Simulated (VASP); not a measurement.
# HfV₂N₃: spin-polarised run without U

HfV₂N₃, Immm (no. 71), 6 atoms in the cell. PBE; PAW potentials Hf_pv, V_sv, N (PBE set).

Form of DFT+U: none; U: none; Moments started: antiparallel.

## Input

INCAR:
```
SYSTEM = HfV2N3
ALGO = Normal ; AMIX = 0.2
AMIX_MAG = 0.8 ; BMIX = 1E-4
BMIX_MAG = 1E-4 ; EDIFF = 1E-6
ENCUT = 520 ; GGA = PE
ISIF = 2 ; ISMEAR = 0
ISPIN = 2 ; LASPH = .TRUE.
LCHARG = .FALSE. ; LMAXMIX = 4
LORBIT = 11 ; LREAL = .FALSE.
LWAVE = .FALSE. ; MAGMOM = 0 3 -3 0 0 0
NELM = 200 ; PREC = Accurate
SIGMA = 0.05
```

KPOINTS:
```
k-points
0
Gamma
  9 9 9
```

POSCAR:
```
HfV2N3
1.0
   -1.5147990000      2.1337250000      4.6206860000
    1.5147990000     -2.1337250000      4.6206860000
    1.5147990000      2.1337250000     -4.6206860000
Hf V N
1 2 3
Direct
    0.0000000000      0.0000000000      0.0000000000
    0.3184890000      0.3184890000      0.0000000000
    0.6815110000      0.6815110000      0.0000000000
    0.1696160000      0.6696160000      0.5000000000
    0.5000000000      0.0000000000      0.5000000000
    0.8303840000      0.3303840000      0.5000000000
```

Commands:
```
cat potpaw_PBE.64/Hf_pv/POTCAR potpaw_PBE.64/V_sv/POTCAR potpaw_PBE.64/N/POTCAR > POTCAR
mpirun -np 4 vasp_std > vasp.out
```

## Result

- Gap (eV): 0.00
- Largest site moment (muB): 0.92

The moments started antiparallel.

Limits: The cell is the same for all forms and was relaxed for none; one set of starting moments was run, so another spin state or magnetic order may lie lower.

VASP 6.6.1 took 186 s on 4 cores (AMD EPYC 9R45 (Zen 5)), a shared host.
